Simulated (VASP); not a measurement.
Method: PBE GGA, VASP's PBE PAW potentials (set 64) (plane waves; VASP).

A VASP calculation is set up with these files.

**POSCAR**
```
Ga32As31C
1.0
 11.5222104212   0.0000000000   0.0000000000
  0.0000000000  11.5222104212   0.0000000000
  0.0000000000   0.0000000000  11.5222104212
Ga As C
32 31 1
Direct
  0.5000000000   0.0000000000   0.0000000000
  0.7500000000   0.2500000000   0.0000000000
  0.7500000000   0.0000000000   0.2500000000
  0.0000000000   0.0000000000   0.0000000000
  0.2500000000   0.2500000000   0.0000000000
  0.5000000000   0.5000000000   0.0000000000
  0.7500000000   0.7500000000   0.0000000000
  0.2500000000   0.0000000000   0.2500000000
  0.5017910000   0.2543520000   0.2512100000
  0.7456170000   0.4962150000   0.2506040000
  0.5000000000   0.0000000000   0.5000000000
  0.7462370000   0.2480720000   0.4963340000
  0.7500000000   0.0000000000   0.7500000000
  0.0000000000   0.5000000000   0.0000000000
  0.2500000000   0.7500000000   0.0000000000
  0.0000000000   0.2500000000   0.2500000000
  0.2500000000   0.5000000000   0.2500000000
  0.5000000000   0.7500000000   0.2500000000
  0.0000000000   0.0000000000   0.5000000000
  0.2500000000   0.2500000000   0.5000000000
  0.4981490000   0.5003530000   0.4965860000
  0.7500000000   0.7500000000   0.5000000000
  0.2500000000   0.0000000000   0.7500000000
  0.5000000000   0.2500000000   0.7500000000
  0.7500000000   0.5000000000   0.7500000000
  0.0000000000   0.7500000000   0.2500000000
  0.0000000000   0.5000000000   0.5000000000
  0.2500000000   0.7500000000   0.5000000000
  0.0000000000   0.2500000000   0.7500000000
  0.2500000000   0.5000000000   0.7500000000
  0.5000000000   0.7500000000   0.7500000000
  0.0000000000   0.7500000000   0.7500000000
  0.6250000000   0.1250000000   0.1250000000
  0.8750000000   0.3750000000   0.1250000000
  0.8750000000   0.1250000000   0.3750000000
  0.1250000000   0.1250000000   0.1250000000
  0.3750000000   0.3750000000   0.1250000000
  0.6250000000   0.6250000000   0.1250000000
  0.8750000000   0.8750000000   0.1250000000
  0.3750000000   0.1250000000   0.3750000000
  0.8750000000   0.6250000000   0.3750000000
  0.6250000000   0.1250000000   0.6250000000
  0.8750000000   0.3750000000   0.6250000000
  0.8750000000   0.1250000000   0.8750000000
  0.1250000000   0.6250000000   0.1250000000
  0.3750000000   0.8750000000   0.1250000000
  0.1250000000   0.3750000000   0.3750000000
  0.3750000000   0.6250000000   0.3750000000
  0.6250000000   0.8750000000   0.3750000000
  0.1250000000   0.1250000000   0.6250000000
  0.3750000000   0.3750000000   0.6250000000
  0.6250000000   0.6250000000   0.6250000000
  0.8750000000   0.8750000000   0.6250000000
  0.3750000000   0.1250000000   0.8750000000
  0.6250000000   0.3750000000   0.8750000000
  0.8750000000   0.6250000000   0.8750000000
  0.1250000000   0.8750000000   0.3750000000
  0.1250000000   0.6250000000   0.6250000000
  0.3750000000   0.8750000000   0.6250000000
  0.1250000000   0.3750000000   0.8750000000
  0.3750000000   0.6250000000   0.8750000000
  0.6250000000   0.8750000000   0.8750000000
  0.1250000000   0.8750000000   0.8750000000
  0.6207370000   0.3718100000   0.3762860000
```

File KPOINTS:
```
Automatic mesh
0
Gamma
1 1 1
0 0 0
```

### INCAR
```
SYSTEM = Ga32As31C
PREC = Normal
ENCUT = 400
EDIFF = 1E-5
NELM = 100
ALGO = Fast
LREAL = Auto
LASPH = .TRUE.
ISMEAR = 0
SIGMA = 0.05
GGA = PE
LMAXMIX = 4
LWAVE = .TRUE.
LCHARG = .FALSE.
NELMIN = 4
ISYM = 0
NELECT = 256.0
IBRION = 2
ISIF = 2
NSW = 60
EDIFFG = -0.03
```

POTCAR, in this order: Ga As C (PBE.64 set). Program: vasp_gam.

Output

### OSZICAR
```
...
RMM:   2    -0.258118463514E+03   -0.49631E-01   -0.12161E+00   322   0.178E+00    0.919E-01
RMM:   3    -0.258108579106E+03    0.98844E-02   -0.20641E-01   331   0.670E-01    0.336E-01
RMM:   4    -0.258111360583E+03   -0.27815E-02   -0.51499E-02   346   0.287E-01    0.181E-01
RMM:   5    -0.258111943807E+03   -0.58322E-03   -0.73004E-03   335   0.127E-01    0.778E-02
RMM:   6    -0.258112130126E+03   -0.18632E-03   -0.15326E-03   339   0.632E-02    0.310E-02
RMM:   7    -0.258112167739E+03   -0.37612E-04   -0.34834E-04   341   0.281E-02    0.150E-02
RMM:   8    -0.258112176868E+03   -0.91291E-05   -0.65455E-05   258   0.143E-02
   3 F= -.25811218E+03 E0= -.25807674E+03  d E =-.165057E+01
       N       E                     dE             d eps       ncg     rms          rms(c)
DAV:   1    -0.258132765546E+03   -0.20598E-01   -0.10776E+00   372   0.181E+00    0.570E-01
RMM:   2    -0.258140031683E+03   -0.72661E-02   -0.12741E-01   323   0.567E-01    0.316E-01
RMM:   3    -0.258138666410E+03    0.13653E-02   -0.16715E-02   333   0.204E-01    0.124E-01
RMM:   4    -0.258138671132E+03   -0.47224E-05   -0.50231E-03   330   0.927E-02    0.517E-02
RMM:   5    -0.258138745536E+03   -0.74404E-04   -0.11809E-03   352   0.412E-02    0.318E-02
RMM:   6    -0.258138746346E+03   -0.81017E-06   -0.12196E-04   283   0.188E-02    0.149E-02
RMM:   7    -0.258138752794E+03   -0.64473E-05   -0.44992E-05   245   0.104E-02
   4 F= -.25813875E+03 E0= -.25810099E+03  d E =-.167714E+01
       N       E                     dE             d eps       ncg     rms          rms(c)
DAV:   1    -0.258297161214E+03   -0.15841E+00   -0.17972E+01   322   0.844E+00    0.142E+00
RMM:   2    -0.258385665002E+03   -0.88504E-01   -0.10614E+00   322   0.193E+00    0.541E-01
RMM:   3    -0.258397359022E+03   -0.11694E-01   -0.16405E-01   339   0.753E-01    0.381E-01
RMM:   4    -0.258395830273E+03    0.15287E-02   -0.34675E-02   323   0.317E-01    0.138E-01
RMM:   5    -0.258395612948E+03    0.21732E-03   -0.55111E-03   343   0.136E-01    0.988E-02
RMM:   6    -0.258395656366E+03   -0.43418E-04   -0.32082E-03   326   0.806E-02    0.542E-02
RMM:   7    -0.258395542916E+03    0.11345E-03   -0.64981E-04   322   0.409E-02    0.146E-02
RMM:   8    -0.258395560221E+03   -0.17305E-04   -0.20709E-04   310   0.220E-02    0.149E-02
RMM:   9    -0.258395552728E+03    0.74933E-05   -0.30735E-05   223   0.910E-03
   5 F= -.25839555E+03 E0= -.25835526E+03  d E =-.256800E+00
       N       E                     dE             d eps       ncg     rms          rms(c)
DAV:   1    -0.258401034571E+03   -0.54744E-02   -0.10097E+00   354   0.204E+00    0.335E-01
RMM:   2    -0.258406121816E+03   -0.50872E-02   -0.61194E-02   322   0.465E-01    0.138E-01
RMM:   3    -0.258406663451E+03   -0.54164E-03   -0.89052E-03   336   0.180E-01    0.843E-02
RMM:   4    -0.258406584078E+03    0.79373E-04   -0.17033E-03   324   0.740E-02    0.277E-02
RMM:   5    -0.258406588813E+03   -0.47348E-05   -0.31422E-04   329   0.312E-02    0.208E-02
RMM:   6    -0.258406590326E+03   -0.15136E-05   -0.10423E-04   285   0.162E-02    0.956E-03
RMM:   7    -0.258406588340E+03    0.19862E-05   -0.30691E-05   229   0.833E-03
   6 F= -.25840659E+03 E0= -.25836560E+03  d E =-.267836E+00
       N       E                     dE             d eps       ncg     rms          rms(c)
DAV:   1    -0.258503790450E+03   -0.97200E-01   -0.63704E+00   322   0.469E+00    0.943E-01
RMM:   2    -0.258540422450E+03   -0.36632E-01   -0.46290E-01   322   0.123E+00    0.361E-01
RMM:   3    -0.258545282694E+03   -0.48602E-02   -0.67837E-02   333   0.480E-01    0.217E-01
RMM:   4    -0.258545008709E+03    0.27399E-03   -0.11228E-02   324   0.193E-01    0.798E-02
RMM:   5    -0.258545243277E+03   -0.23457E-03   -0.27226E-03   344   0.890E-02    0.468E-02
RMM:   6    -0.258545267846E+03   -0.24569E-04   -0.48043E-04   333   0.382E-02    0.195E-02
RMM:   7    -0.258545277738E+03   -0.98922E-05   -0.11575E-04   307   0.196E-02    0.777E-03
RMM:   8    -0.258545279355E+03   -0.16164E-05   -0.28539E-05   217   0.930E-03
   7 F= -.25854528E+03 E0= -.25850537E+03  d E =-.138691E+00
       N       E                     dE             d eps       ncg     rms          rms(c)
DAV:   1    -0.258548108659E+03   -0.28309E-02   -0.33378E-01   364   0.108E+00    0.213E-01
RMM:   2    -0.258550056825E+03   -0.19482E-02   -0.24686E-02   322   0.282E-01    0.813E-02
RMM:   3    -0.258550311278E+03   -0.25445E-03   -0.36211E-03   332   0.111E-01    0.468E-02
RMM:   4    -0.258550302348E+03    0.89308E-05   -0.64969E-04   326   0.451E-02    0.174E-02
RMM:   5    -0.258550314092E+03   -0.11745E-04   -0.13795E-04   314   0.198E-02    0.115E-02
RMM:   6    -0.258550315266E+03   -0.11734E-05   -0.24405E-05   214   0.872E-03
   8 F= -.25855032E+03 E0= -.25851072E+03  d E =-.143727E+00
       N       E                     dE             d eps       ncg     rms          rms(c)
DAV:   1    -0.258572000677E+03   -0.21687E-01   -0.70087E-01   354   0.169E+00    0.340E-01
RMM:   2    -0.258574759318E+03   -0.27586E-02   -0.50261E-02   323   0.414E-01    0.138E-01
RMM:   3    -0.258575287208E+03   -0.52789E-03   -0.91018E-03   344   0.164E-01    0.790E-02
RMM:   4    -0.258575212066E+03    0.75141E-04   -0.96270E-04   322   0.599E-02    0.290E-02
RMM:   5    -0.258575237296E+03   -0.25230E-04   -0.31287E-04   331   0.312E-02    0.145E-02
RMM:   6    -0.258575237806E+03   -0.50999E-06   -0.10211E-04   298   0.145E-02    0.718E-03
RMM:   7    -0.258575238921E+03   -0.11146E-05   -0.15458E-05   198   0.733E-03
   9 F= -.25857524E+03 E0= -.25853500E+03  d E =-.249237E-01
       N       E                     dE             d eps       ncg     rms          rms(c)
DAV:   1    -0.258575734614E+03   -0.49681E-03   -0.23061E-02   388   0.306E-01    0.630E-02
RMM:   2    -0.258575827932E+03   -0.93318E-04   -0.16739E-03   323   0.755E-02    0.252E-02
RMM:   3    -0.258575845416E+03   -0.17484E-04   -0.30469E-04   348   0.299E-02    0.146E-02
RMM:   4    -0.258575842572E+03    0.28440E-05   -0.32851E-05   221   0.110E-02
  10 F= -.25857584E+03 E0= -.25853549E+03  d E =-.255273E-01
       N       E                     dE             d eps       ncg     rms          rms(c)
DAV:   1    -0.258579532347E+03   -0.36869E-02   -0.40939E-01   338   0.125E+00    0.219E-01
RMM:   2    -0.258581762701E+03   -0.22304E-02   -0.26671E-02   323   0.304E-01    0.793E-02
RMM:   3    -0.258582104097E+03   -0.34140E-03   -0.41101E-03   336   0.121E-01    0.490E-02
RMM:   4    -0.258582085269E+03    0.18828E-04   -0.62989E-04   324   0.482E-02    0.180E-02
RMM:   5    -0.258582095303E+03   -0.10034E-04   -0.13790E-04   320   0.215E-02    0.122E-02
RMM:   6    -0.258582096607E+03   -0.13043E-05   -0.32223E-05   229   0.101E-02
  11 F= -.25858210E+03 E0= -.25854150E+03  d E =-.625404E-02
       N       E                     dE             d eps       ncg     rms          rms(c)
DAV:   1    -0.258582178146E+03   -0.82843E-04   -0.13642E-02   372   0.228E-01    0.399E-02
RMM:   2    -0.258582252448E+03   -0.74302E-04   -0.88548E-04   322   0.550E-02    0.144E-02
RMM:   3    -0.258582266054E+03   -0.13605E-04   -0.14872E-04   309   0.223E-02    0.939E-03
RMM:   4    -0.258582265494E+03    0.56015E-06   -0.21471E-05   214   0.885E-03
  12 F= -.25858227E+03 E0= -.25854165E+03  d E =-.642292E-02
       N       E                     dE             d eps       ncg     rms          rms(c)
DAV:   1    -0.258582884169E+03   -0.61812E-03   -0.79251E-02   338   0.565E-01    0.916E-02
RMM:   2    -0.258583223362E+03   -0.33919E-03   -0.43349E-03   323   0.122E-01    0.315E-02
RMM:   3    -0.258583281627E+03   -0.58264E-04   -0.70691E-04   342   0.486E-02    0.192E-02
RMM:   4    -0.258583280741E+03    0.88600E-06   -0.92169E-05   304   0.186E-02
  13 F= -.25858328E+03 E0= -.25854267E+03  d E =-.101525E-02
```

### OUTCAR
```
------------------------ aborting loop because EDIFF is reached ----------------------------------------
  FORCE on cell =-STRESS in cart. coord.  units (eV):
  Direction    XX          YY          ZZ          XY          YZ          ZX
  --------------------------------------------------------------------------------------
  Total        3.8249873      3.8214034      3.8129391     -0.0922480     -0.0996722     -0.0296361
  in kB        4.0062051      4.0024514      3.9935861     -0.0966184     -0.1043944     -0.0310402
  external PRESSURE =       4.0007475 kB  Pullay stress =       0.0000000 kB
  volume of cell :     1529.70
      direct lattice vectors                 reciprocal lattice vectors
    11.522210421  0.000000000  0.000000000     0.086788903  0.000000000  0.000000000
     0.000000000 11.522210421  0.000000000     0.000000000  0.086788903  0.000000000
     0.000000000  0.000000000 11.522210421     0.000000000  0.000000000  0.086788903
  FREE ENERGIE OF THE ION-ELECTRON SYSTEM (eV)
  ---------------------------------------------------
  free  energy   TOTEN  =      -258.5832807408 eV

  energy  without entropy=     -258.5020574294  energy(sigma->0) =     -258.54266909

 reached required accuracy - stopping structural energy minimisation
```
(Selected blocks of OUTCAR.)

### CONTCAR
```
Ga32As31C
   1.00000000000000
    11.5222104212000005    0.0000000000000000    0.0000000000000000
     0.0000000000000000   11.5222104212000005    0.0000000000000000
     0.0000000000000000    0.0000000000000000   11.5222104212000005
  Ga              As              C
    32    31     1
Direct
     0.5012075337030469    0.0027183135316589    0.0025348172390099
     0.7499694674248363    0.2498954179662420    0.0024121255527444
     0.7499737073073527    0.0023743644183680    0.2497612270773840
     0.9999091263352723    0.0001352289436085    0.0000809539150510
     0.2524661224911631    0.2512173872867087    0.0024867307774058
     0.4998528178151739    0.5000486532587464    0.0022381451360004
     0.7488677644341565    0.7471443573118318    0.0025282683660988
     0.2523324981750606    0.0024235841673144    0.2509974495977242
     0.5199993599325242    0.2704836908656953    0.2705613438320906
     0.7285705162859863    0.4788720016174231    0.2706138878946786
     0.4997361948292882    0.0021731907663948    0.4999777623845623
     0.7285682523224248    0.2701190736831493    0.4791903518447118
     0.7488767686998818    0.0023068160730629    0.7474724683298787
     0.9970699209137095    0.4988430876518591    0.0025464647219313
     0.2500946083620442    0.7499620081065137    0.0000643145778716
     0.9973993487773706    0.2500208951578916    0.2499239827621557
     0.2521243398750178    0.5001301141977722    0.2497472078423368
     0.4999161008726304    0.7476663329164225    0.2498031706779812
     0.9971540273711417    0.0026870433559570    0.4988003465206526
     0.2521637095438714    0.2498921940636616    0.5000382936607155
     0.5198726495225644    0.4792855642198523    0.4791736873634639
     0.7499384339903133    0.7472937171834102    0.4999219796362348
     0.2501039678583981    0.0001922351835745    0.7498801582525699
     0.4998861986729267    0.2500494842818904    0.7475517622426311
     0.7498917707597769    0.4998637694434767    0.7472647515590216
     0.9970682919558435    0.7471658129129728    0.2511569327423635
     0.9972217199342013    0.4998432155430172    0.4998668353776088
     0.2522114352734140    0.7474718870292516    0.4988062138625222
     0.9971556310785759    0.2511448963072732    0.7472102485438945
     0.2522185795161628    0.4989899679166631    0.7475343315669507
     0.5011887075404567    0.7472994785715418    0.7471963662383324
     0.9998533095283398    0.7498647263720337    0.7498189443945801
     0.6232871496567158    0.1308918772346721    0.1308725992962883
     0.8689417990244146    0.3766024407882457    0.1308939118280254
     0.8690051366820342    0.1308355112084479    0.3765262749656083
     0.1251683660552630    0.1255476028172136    0.1254736266958172
     0.3805932155835184    0.3735035041957959    0.1306493086282079
     0.6264699376010119    0.6191237515095177    0.1307905049291206
     0.8745066906439449    0.8747067597725440    0.1253779365708282
     0.3804787405481678    0.1305456695812058    0.3733835922391632
     0.8687837321913569    0.6188256782430351    0.3731943998116585
     0.6263725276425460    0.1304158424724325    0.6194185253490377
     0.8688068464576666    0.3729260081286788    0.6188645938485721
     0.8745143037972164    0.1254197224200261    0.8747735122443077
     0.1245862617177490    0.6245838494303292    0.1253507452524830
     0.3754814459224338    0.8753247191646412    0.1254042970228017
     0.1249274900219100    0.3750114699766415    0.3749765784211977
     0.3804577383097151    0.6194564547766939    0.3764257711122918
     0.6250081146889586    0.8749717817986535    0.3749742507738639
     0.1246497198787884    0.1254170870250119    0.6245770087129181
     0.3804512374868819    0.3766467720931248    0.6193951456791945
     0.6231628750492151    0.6189939750145479    0.6189790112849748
     0.8744845991004223    0.8751313184396586    0.6244650249742247
     0.3754412303183235    0.1255310102957129    0.8752612538719139
     0.6250100615737005    0.3749946954268593    0.8750149422789038
     0.8744289827276782    0.6244242141246735    0.8750442098264876
     0.1247465094358095    0.8750035087164900    0.3749909220105712
     0.1249844704116969    0.6244549620382748    0.6244466221872922
     0.3753153150321614    0.8746836989762992    0.6245729863883014
     0.1247733727323677    0.3749825221002198    0.8750320737606408
     0.3754117749093800    0.6246035007405990    0.8747141397031241
     0.6249704577396780    0.8748870296153690    0.8750666499759020
     0.1250134339534436    0.8750366898144492    0.8749836071162452
     0.6244345820028993    0.3747398617546865    0.3749644487488751
```

**OUTCAR**
```
 val. band max:        2.3177901102   @ k =   0.0000   0.0000   0.0000

 cond. band min:       3.0586108696   @ k =   0.0000   0.0000   0.0000


 Fermi energy:         2.3178756553

 k-point     1 :       0.0000    0.0000    0.0000
  band No.  band energies     occupation
      1      -9.9837      2.00000
      2      -9.2102      2.00000
      3      -9.1853      2.00000
      4      -9.1848      2.00000
      5      -9.1846      2.00000
      6      -9.1615      2.00000
      7      -9.1612      2.00000
      8      -8.6144      2.00000
      9      -8.6139      2.00000
     10      -8.6136      2.00000
     11      -8.5954      2.00000
     12      -8.5894      2.00000
     13      -8.5885      2.00000
     14      -8.5880      2.00000
     15      -8.5644      2.00000
     16      -8.5639      2.00000
     17      -8.5636      2.00000
     18      -8.5632      2.00000
     19      -8.5627      2.00000
     20      -8.4583      2.00000
     21      -8.4573      2.00000
     22      -8.4572      2.00000
     23      -8.4321      2.00000
     24      -7.8733      2.00000
     25      -7.8635      2.00000
     26      -7.8631      2.00000
     27      -7.8012      2.00000
     28      -7.8009      2.00000
     29      -7.8007      2.00000
     30      -7.7767      2.00000
     31      -7.7761      2.00000
     32      -7.7270      2.00000
     33      -4.2420      2.00000
     34      -4.2415      2.00000
     35      -4.2410      2.00000
     36      -4.0653      2.00000
     37      -4.0646      2.00000
     38      -4.0641      2.00000
     39      -4.0538      2.00000
     40      -4.0521      2.00000
     41      -4.0510      2.00000
     42      -4.0339      2.00000
     43      -4.0338      2.00000
     44      -4.0325      2.00000
     45      -3.9815      2.00000
     46      -3.1918      2.00000
     47      -3.1914      2.00000
     48      -3.1878      2.00000
     49      -3.1863      2.00000
     50      -3.1849      2.00000
     51      -3.1752      2.00000
...
```

At this cut-off the stress carries a Pulay error, which pulls relaxed volumes low. The cell is charged, with a uniform compensating background. The supercell is sampled at Γ alone, which is coarse: total energies, pressure and levels can be off, energies of defects by several tenths of an eV.

The cell is a supercell with a defect, built from GaAs (zinc blende): C_As, charge -1. The run is not spin-polarised, so no state with unpaired spins was tried. Bands 126 to 129, at 2.28 to 2.32 eV, are partly filled (1.69, 1.67, 1.64 and 1.00 electrons). The run thus ended in a metallic state with smeared occupations, not in the closed shell expected of this charge, and the printed band edges don't bound a true gap between filled and empty levels. The energy and relaxed structure belong to that smeared state.
